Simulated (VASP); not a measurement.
A run of VASP 6.6.1 is set up as follows.

File INCAR:

```
PREC = Accurate
ENCUT = 520
EDIFF = 1E-7
ISMEAR = 0
SIGMA = 0.1
LREAL = F
LASPH = T
NELM = 100
ALGO = Fast
ISIF = 2
LWAVE = F
LCHARG = F
LDIPOL = T
IDIPOL = 3
DIPOL = 0.5 0.5 0.360
GGA = PE
IVDW = 12
NBANDS = 26
```

The input KPOINTS:

```
regular mesh
0
Gamma
  9 9 1
```

Contents of POSCAR:

```
MoCS2O
1.0
    3.1348070126      0.0000000000      0.0000000000
   -1.5674035063      2.7148225088      0.0000000000
    0.0000000000      0.0000000000     21.7688988493
Mo S O C
1 2 1 1
Direct
    0.0000000000      0.0000000000      0.2576818177
    0.3333333333      0.6666666667      0.3316152507
    0.6666666667      0.3333333333      0.1837483847
    0.6666666667      0.8333333333      0.4878013777
    0.6666666667      0.8333333333      0.5406290383
```

Potentials or basis: VASP PAW PBE potentials, release 64 (Mo_sv, S, O, C).

Command:

```bash
$ cat potpaw_PBE.64/Mo_sv/POTCAR potpaw_PBE.64/S/POTCAR potpaw_PBE.64/O/POTCAR potpaw_PBE.64/C/POTCAR > POTCAR
$ mpirun -np 1 vasp_std > vasp.out
```

(1) Predict the dispersion energy per atom.

(2) Predict the largest force.

(3) Estimate the band gap on the k mesh.

Results:

(1) -0.232 eV.

(2) 0.758 eV/Å.

(3) none (metal or under the smearing width).

Caveat: the standard files for N, O and F lose accuracy on very short bonds.

The PBE+D3(BJ) single point behind this (5 atoms in its input) needed 75 s of wall time on one MPI rank of Intel Xeon 6975P-C (Granite Rapids). The host was shared with other jobs, which can slow a run.
